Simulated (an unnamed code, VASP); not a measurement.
**Cross-check of C ((5,0) C nanotube) between VASP and the unnamed code**

One calculation is typed for both programs; each brings its own data sets. How far apart do they land? Of the first pair: The structure shown is the start of the unnamed-code relaxation below; VASP solves that cell, so the two are compared at the walk's first step.

Calculated with the unnamed code; plane waves, with VASP 6.6.1 beside it; PBE.

## 1. Starting point

The cell holds 20 atoms: 20 C. Cell: a = 10.714 Å, b = 10.523 Å, c = 4.260 Å, α = 90.0°, β = 90.0°, γ = 90.0°. Vacuum lies along a and b. The structure's axis is c.

## 2. The unnamed code: relaxation, PBE

The unnamed code runs on its default PAW (the set named soft_2) files.

The two programs are compared at the cell with which this relaxation starts, whose forces are those of its first step.

input.yaml reads:

```yaml
crystal:
  lattice:
    - [10.714, 0.0, 0.0]
    - [0.0, 10.523, 0.0]
    - [0.0, 0.0, 4.26]
  atoms:
    - { symbol: C, position: [0.352230287, 0.60931751, 0.0] }
    - { symbol: C, position: [0.352230287, 0.390668146, 0.0] }
    - { symbol: C, position: [0.556471073, 0.67688388, 0.0] }
    - { symbol: C, position: [0.556471073, 0.323101777, 0.0] }
    - { symbol: C, position: [0.68269882, 0.499992828, 0.0] }
    - { symbol: C, position: [0.352230287, 0.60931751, 0.333333333] }
    - { symbol: C, position: [0.352230287, 0.390668146, 0.333333333] }
    - { symbol: C, position: [0.556471073, 0.67688388, 0.333333333] }
    - { symbol: C, position: [0.556471073, 0.323101777, 0.333333333] }
    - { symbol: C, position: [0.68269882, 0.499992828, 0.333333333] }
    - { symbol: C, position: [0.317341796, 0.499992828, 0.5] }
    - { symbol: C, position: [0.443569543, 0.67688388, 0.5] }
    - { symbol: C, position: [0.443569543, 0.323101777, 0.5] }
    - { symbol: C, position: [0.647810329, 0.60931751, 0.5] }
    - { symbol: C, position: [0.647810329, 0.390668146, 0.5] }
    - { symbol: C, position: [0.317341796, 0.499992828, 0.833333333] }
    - { symbol: C, position: [0.443569543, 0.67688388, 0.833333333] }
    - { symbol: C, position: [0.443569543, 0.323101777, 0.833333333] }
    - { symbol: C, position: [0.647810329, 0.60931751, 0.833333333] }
    - { symbol: C, position: [0.647810329, 0.390668146, 0.833333333] }
kpoints:
  mp_grid: { grid: [1, 1, 19] }
scf:
  occupations: { method: fermi_dirac, width: 0.05 }
hamiltonian:
  xc: pbe
relax:
  cell: { fix: [a, b, alpha, beta, gamma] }
  max_steps: 45
  f_tol: 0.03
```

Run with:

```console
$ dft run input.yaml --threads 4 --pin off --max-ram 16384MiB --backend cpu --events-out ev --progress --plain --runs-dir out
```

Numbers of over 12 decimals in the logs are rounded to 6 here.

Output:

```text
Engine: dft, aarch64-unknown-linux-gnu
Pseudopotentials: kind: paw
Pseudopotential: C, paw, valence charge 4, recommended cutoff 420 eV (normal), C.paw
Functional definition: PBE
  parameter kappa = 0.804
  parameter beta = 0.066725
  exchange = pbe_x(kappa = kappa, mu = beta*pi^2/3)
  correlation = pbe_c(beta = beta)
Crystal: 20 atoms, lattice volume = 480.287 Å³
Basis set: ecut = 420 eV, 9351 PW (Γ), exchange–correlation on 144×144×60 points (8 copies of the dense FFT grid, shifted against one another)
Bands: 60, of which v1, the nominal top of the filled ones, is band 40 counted from 1 (39 counted from 0)
Symmetry: 8 space group operations
Space group: Pmma (ITA 51), of the structure as read, at distance tolerance 7.8e-5 Å
k-points: 10 of 19
Non-local potential: C, projectors of the file, l = 0: 2, l = 1: 2, l = 2: 1
PAW form: soft (Blöchl's): semilocal exchange-correlation on the pseudo side does not see the compensation charge
PAW one-centre angular grid: C, 110 points (default); XC on 64 Gauss nodes
Initial density: superposition of atomic densities (neutral atoms: chi_scale 0, normalization atom), corrected by the library's trained network
Initial wavefunctions: pseudopotential atomic-orbital guess
Functional: x = pbe(κ = 0.804, μ = 0.219515), c = pbe(β = 0.066725)
SCF iter   1: F=—  HF=-5007.766515 eV  |F-HF|=—  |Δ(HF+E_count)|=         —  Δρ=6.27e-3  dr2=9.42e-2  ethr=1.77e-3  ⟨swp⟩=15.2  Hψ=4511  notcnv=0  defer=49
preconditioner: auto → LDOS  [metal: Δε(μ)=0.110 eV  Ē_g=14.129 eV  σ=0.050 eV  W_gap=0.48  n_scr=78 (ndim 8)  ℏωp=15.2 eV  f_vac=0.612  D(μ)=4.12/eV (n_scr^D=12)  β→1.0]
SCF iter   2: F=—  HF=-5007.791007 eV  |F-HF|=—  |Δ(HF+E_count)|=   2.45e-2  Δρ=9.54e-4  dr2=4.72e-3  ethr=1.18e-4  ⟨swp⟩=2.8  Hψ=1207  notcnv=0  defer=120
SCF iter   3: F=—  HF=-5007.790620 eV  |F-HF|=—  |Δ(HF+E_count)|=   3.87e-4  Δρ=2.28e-4  dr2=1.77e-4  ethr=5.90e-6  ⟨swp⟩=2.0  Hψ=918  notcnv=0  defer=120
SCF iter   4: F=—  HF=-5007.790667 eV  |F-HF|=—  |Δ(HF+E_count)|=   4.68e-5  Δρ=5.35e-5  dr2=2.25e-5  ethr=2.21e-7  ⟨swp⟩=2.0  Hψ=890  notcnv=0  defer=120
SCF iter   5: F=—  HF=-5007.790881 eV  |F-HF|=—  |Δ(HF+E_count)|=   2.14e-4  Δρ=1.48e-5  dr2=1.58e-6  ethr=2.81e-8  ⟨swp⟩=2.1  Hψ=848  notcnv=0  defer=120
SCF iter   6: F=-5007.790881 eV  HF=-5007.790881 eV  |F-HF|=1.54e-8  |Δ(HF+E_count)|=   2.23e-7  Δρ=2.47e-6  dr2=2.74e-8  ethr=1.25e-10  ⟨swp⟩=3.8  Hψ=2303  notcnv=0
SCF 1 converged in 6 iterations: F = -5007.790881 eV  dr2 = 2.74e-8
  greatest PAW one-centre occupation: 0.680 electrons in one spin orbital (limit 2), on the C atom at site 15 (counted from 0), in its partial waves of l = 0
relax step   1: F+E_penalty+E_count = -5007.79088054 eV  Δ(F+E_penalty+E_count) = +0.000e0 eV  max|allowed force component| = 1.278e0 eV/Å  Δτ_max = 0.0000 Å  P = +6.223 GPa  Ω = 480.287 Å³  fix = [a, b, alpha, beta, gamma]  reactions: a +7.997, b +8.002 GPa  (6 SCF iters, dr2 threshold 1.00e-7 eV, accepted)
[...]
relax step   5: F+E_penalty+E_count = -5008.83026183 eV  Δ(F+E_penalty+E_count) = -1.580e-3 eV  max|allowed force component| = 1.856e-2 eV/Å  Δτ_max = 0.0045 Å  P = +0.061 GPa  Ω = 479.993 Å³  energy of the carried Pulay correction = +3.680e-4 eV  fix = [a, b, alpha, beta, gamma]  reactions: a -0.053, b +0.007 GPa  (5 SCF iters, dr2 threshold 3.68e-7 eV, accepted)
[...]
relax step   6: F+E_penalty+E_count = -5008.83014104 eV  Δ(F+E_penalty+E_count) = +1.208e-4 eV  max|allowed force component| = 9.929e-3 eV/Å  Δτ_max = 0.0006 Å  P = -0.012 GPa  Ω = 480.281 Å³  energy of the carried Pulay correction = +6.941e-6 eV  fix = [a, b, alpha, beta, gamma]  reactions: a -0.021, b -0.020 GPa  (4 SCF iters, dr2 threshold 1.30e-7 eV, accepted)
[...]
relax step   7: F+E_penalty+E_count = -5008.83014110 eV  Δ(F+E_penalty+E_count) = -5.766e-8 eV  max|allowed force component| = 9.922e-3 eV/Å  Δτ_max = 0.0000 Å  P = -0.006 GPa  Ω = 480.281 Å³  fix = [a, b, alpha, beta, gamma]  reactions: a -0.003, b -0.011 GPa  stress off target by 5.81e-3 GPa on what of the cell is left free  SCF on the basis re-selected at this cell (its energy is not comparable with the rows above)  (5 SCF iters)
basis re-selected at this cell: Δ(F+E_penalty+E_count) = -5.766e-8 eV, ΔP = +0.005 GPa vs the last step (what re-selecting the basis moved, of the pressure what is left beyond the Pulay correction that the steps carried, after the strain that the cell walked since its last selection, with what the two solves' SCF thresholds leave and, on support functions, any second-order correction that the steps lacked; it is no m [...]
SCF converged after 5 iterations
Free energy (F): -5008.830141 eV
Harris-Foulkes:  -5008.830141 eV  (|F-HF|=2.00e-11)
Internal energy: -5008.791337 eV  (E = F + TS)
E sigma→0 (E₀):  -5008.810739 eV
Entropy (-TS):   -0.038804 eV (-1.940 meV/atom)
Fermi energy:    -0.850900 eV
--- Per-component energies (eV) ---
  E_band       = -747.760926
  E_kinetic    = 1808.252386
  E_local      = -16188.890243  (includes V_loc(G=0)·N_el)
  E_nonlocal   = 544.154250
  E_hartree    = 7202.615341
  E_xc         = -955.342074
  E_vxc        = -1182.529197  (∫ρ·V_xc dr)
  E_paw        = -1985.207567  (= ΣΔE_a)
  E_vpaw       = -133.978450  (= ΣTr[D̂ρ^β])
  E_aug_tail   = 0.000154  (compensation charges beyond the density's cutoff)
  E_ewald      = 4565.626416
  E_smearing   = -0.038804  (= −TS)
  E_closure    = 0.000000  (closes the sum)
  Σ components = -5008.830141   (vs F -5008.830141, Δ=0.00e0)
--- Forces (eV/Å), atoms counted from 1 ---
  atom   1  C     -0.00065355    -0.00175765     0.00044123
  atom   2  C     -0.00065355     0.00175765     0.00044123
  atom   3  C      0.00226331     0.00164042     0.00992198
  atom   4  C      0.00226331    -0.00164042     0.00992198
  atom   5  C     -0.00180276     0.00000000    -0.00497201
  atom   6  C     -0.00065355    -0.00175765    -0.00044123
  atom   7  C     -0.00065355     0.00175765    -0.00044123
  atom   8  C      0.00226331     0.00164042    -0.00992198
  atom   9  C      0.00226331    -0.00164042    -0.00992198
  atom  10  C     -0.00180276     0.00000000     0.00497201
  atom  11  C      0.00180276     0.00000000    -0.00497201
  atom  12  C     -0.00226331     0.00164042     0.00992198
  atom  13  C     -0.00226331    -0.00164042     0.00992198
  atom  14  C      0.00065355    -0.00175765     0.00044123
  atom  15  C      0.00065355     0.00175765     0.00044123
  atom  16  C      0.00180276     0.00000000     0.00497201
  atom  17  C     -0.00226331     0.00164042    -0.00992198
  atom  18  C     -0.00226331    -0.00164042    -0.00992198
  atom  19  C      0.00065355    -0.00175765    -0.00044123
  atom  20  C      0.00065355     0.00175765    -0.00044123
  max |Σ_I F_I| component: 5.20e-18 eV/Å
--- Stress (GPa, compression-positive) ---
       -0.002570       0.000000       0.000000
        0.000000      -0.010772       0.000000
        0.000000       0.000000      -0.005806
  P = ⅓ Tr σ = -0.0064 GPa (-0.064 kbar)
--- Relaxed structure (6 steps of the walk, 6 accepted, 1 SCFs on fresh bases) ---
  F+E_penalty+E_count = -5008.83014110 eV   max|allowed force component| = 9.922e-3 eV/Å   (the final SCF, on the basis selected at the relaxed cell)
  cell:  # Å, volume = 480.2814 Å³
    - [10.714, 0.0, 0.0]
    - [0.0, 10.523, 0.0]
    - [0.0, 0.0, 4.259951]
  atoms:
    - { symbol: C, position: [0.346220, 0.613966, 0.00147406] }
    - { symbol: C, position: [0.346220, 0.386034, 0.00147406] }
    - { symbol: C, position: [0.558888, 0.684745, 0.0015713] }
    - { symbol: C, position: [0.558888, 0.315255, 0.0015713] }
    - { symbol: C, position: [0.689923, 0.5, 0.00144442] }
    - { symbol: C, position: [0.346220, 0.613966, 0.331859] }
    - { symbol: C, position: [0.346220, 0.386034, 0.331859] }
    - { symbol: C, position: [0.558888, 0.684745, 0.331762] }
    - { symbol: C, position: [0.558888, 0.315255, 0.331762] }
    - { symbol: C, position: [0.689923, 0.5, 0.331889] }
    - { symbol: C, position: [0.310118, 0.5, 0.501444] }
    - { symbol: C, position: [0.441153, 0.684745, 0.501571] }
    - { symbol: C, position: [0.441153, 0.315255, 0.501571] }
    - { symbol: C, position: [0.653821, 0.613966, 0.501474] }
    - { symbol: C, position: [0.653821, 0.386034, 0.501474] }
    - { symbol: C, position: [0.310118, 0.5, 0.831889] }
    - { symbol: C, position: [0.441153, 0.684745, 0.831762] }
    - { symbol: C, position: [0.441153, 0.315255, 0.831762] }
    - { symbol: C, position: [0.653821, 0.613966, 0.831859] }
    - { symbol: C, position: [0.653821, 0.386034, 0.831859] }
```

Elapsed: 31 s, on 4 threads of Arm Neoverse V1, shared host; peak memory 1.1 GiB.

(Part 1 of 2 ends here.)

[Lines on the potential files, build, host, timing and source positions are cut from VASP's logs without a mark.]

[Logs are printed without paths, hosts, clocks, repeated set-up lines and the standing remarks that a program may print on its own settings, such as how far it seeks lower states.]

[Hosts, paths, dates, database ids (printed as entryN), source tags and the programs' standing remarks are cut or masked in the printed files.]

[VASP runs that did not converge can be left out without a line of their own.]
